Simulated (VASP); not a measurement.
These are PBE GGA with D4 dispersion, VASP's PBE PAW potentials (set 64) (plane waves; VASP) values and carry that method's errors.

VASP ran on this input.

### POSCAR
```
PtTe2
1
    2.0216405737    -3.5015838075     0.0000000000
    2.0216405737     3.5015838075    -0.0000000000
    0.0000000000     0.0000000000     5.1283030636
Te Pt
2 1
Direct
  0.3333330000   0.6666670000   0.2656948398
  0.6666670000   0.3333330000   0.7343051602
  0.0000000000   0.0000000000   0.0000000000
```

KPOINTS:
```
Automatic mesh
0
Gamma
8 8 6
0 0 0
```

**INCAR**
```
# general
SYSTEM   =  PtTe2
PREC     =  Accurate
ENCUT    =  520   # plane-wave cut-off (eV)
LREAL    =  .FALSE.   # projection in real space or not
LASPH    =  .TRUE.   # aspherical one-centre terms

# electronic loop
EDIFF    =  1E-6   # SCF stop (eV)
NELM     =  100
ALGO     =  Normal
LMAXMIX  =  6   # l cut-off of mixed one-centre charges

# smearing
ISMEAR   =  1   # Methfessel-Paxton
SIGMA    =  0.1   # width (eV)

# functional
GGA      =  PE   # PBE
IVDW     =  13   # D4

# ions
IBRION   =  2   # conjugate gradients
NSW      =  60   # most ionic steps
ISIF     =  3   # ions, shape and volume
EDIFFG   =  -0.02

# output
LWAVE    =  .FALSE.
LCHARG   =  .FALSE.
```

POTCAR, in this order: Te Pt (PBE.64 set). Program: vasp_std.

Unless said otherwise, spin-orbit coupling is left out, though it shifts the bands of the heavy elements here.

### Question
Predict the energy per atom (σ→0), dispersion energy, volume per atom, band gap (on the k-mesh).

### Answer

- energy per atom (σ→0): -5110 meV/atom
- dispersion energy: -1.809 eV
- band gap (on the k-mesh): none (metal, semimetal or under 0.01 eV)
- volume per atom: 24.07 Å³/atom

File OSZICAR:
```
...
DAV:   5    -0.135207013842E+02    0.19150E-06   -0.21456E-06   891   0.125E-02
   5 F= -.15329479E+02 E0= -.15329440E+02  d E =-.453555E-03
       N       E                     dE             d eps       ncg     rms          rms(c)
DAV:   1    -0.135203682479E+02    0.33333E-03   -0.54785E-04  1514   0.173E-01    0.181E-02
DAV:   2    -0.135203619411E+02    0.63068E-05   -0.33706E-05  1787   0.514E-02    0.997E-03
DAV:   3    -0.135203604620E+02    0.14791E-05   -0.41170E-06  1361   0.188E-02    0.474E-03
DAV:   4    -0.135203601111E+02    0.35096E-06   -0.15220E-06   764   0.892E-03
   6 F= -.15329511E+02 E0= -.15329466E+02  d E =-.325103E-04
```

The compound is PtTe2 in the 1T layered structure. This run relaxes it. Symmetry was kept, so distortions that lower it aren't found. The start is the result of an earlier pass.
